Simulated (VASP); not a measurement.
Consider the following.

```
CELL_PARAMETERS angstrom
      2.42469     0.00000     0.00000
      0.00000     2.43854     0.00000
     -0.02032     0.00000     4.85244
ATOMIC_POSITIONS crystal
  P  0.00000 0.00000 0.25057
  P  0.00000 0.00000 0.74943
```

All values below come from r2SCAN meta-GGA, VASP's PBE PAW potentials (set 64) (plane waves; VASP). Run with 400 eV cut-off, 13×13×7 Γ-centred mesh, first-order Methfessel-Paxton smearing of 0.10 eV, potentials P.

### Question
The ions, cell shape and volume are relaxed. Predict the relaxed structure.

### Answer

```
CELL_PARAMETERS angstrom
      2.43585     0.00000     0.00580
      0.00000     2.43588     0.00000
     -0.00878     0.00000     4.88886
ATOMIC_POSITIONS crystal
  P  0.99999 0.00000 0.25024
  P  0.00001 0.00000 0.74976
```
Space group Pm-3m (221), at a tolerance of 0.03 Å.

### Question
How do energy and volume change from the first to the last step?

### Answer
The energy (σ→0) changes by -0.8 meV/atom and the volume by +1.1 %, in 11 ionic steps.

The structure comes from a computed database's P entry (P2/m); how it stands against other phases isn't given here. This run relaxes it. It ends within 0.03 Å of simple cubic (Pm-3m). Only the start's P2/m symmetry was kept, so distortions that lower P2/m aren't found.
